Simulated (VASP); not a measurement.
Input:

```
CELL_PARAMETERS angstrom
      0.00000     2.58144     2.58144
      2.58144     0.00000     2.58144
      2.58144     2.58144     0.00000
ATOMIC_POSITIONS crystal
  Si 0.00000 0.00000 0.00000
  Si 0.25000 0.25000 0.25000
```

The numbers are results of PBEsol GGA, VASP's PBE PAW potentials (set 64) (plane waves; VASP), not measurements. Run with 500 eV cut-off, 9×9×9 Γ-centred mesh, Gaussian smearing of 0.050 eV, potentials Si.

Energy and stress use the plane-wave basis of the starting cell.

Task: The ions, cell shape and volume at an external pressure of 30.0 GPa are relaxed. Give the cell that the relaxation ends in.

Result: 
```
CELL_PARAMETERS angstrom
      0.00000     2.53547     2.53547
      2.53547     0.00000     2.53547
      2.53547     2.53547     0.00000
ATOMIC_POSITIONS crystal
  Si 0.00000 0.00000 0.00000
  Si 0.25000 0.25000 0.25000
```
Space group Fd-3m (227), at a tolerance of 0.03 Å.

Task: How do energy and volume change from the first to the last step?

Result: The energy (σ→0) changes by +139.7 meV/atom and the volume by -5.2 %, in 4 ionic steps.

The compound is Si in the diamond structure. This run relaxes it under an external pressure of 30 GPa, where the structure is hypothetical: real silicon turns into denser, metallic phases well below this pressure. Symmetry was kept, so distortions that lower it aren't found.
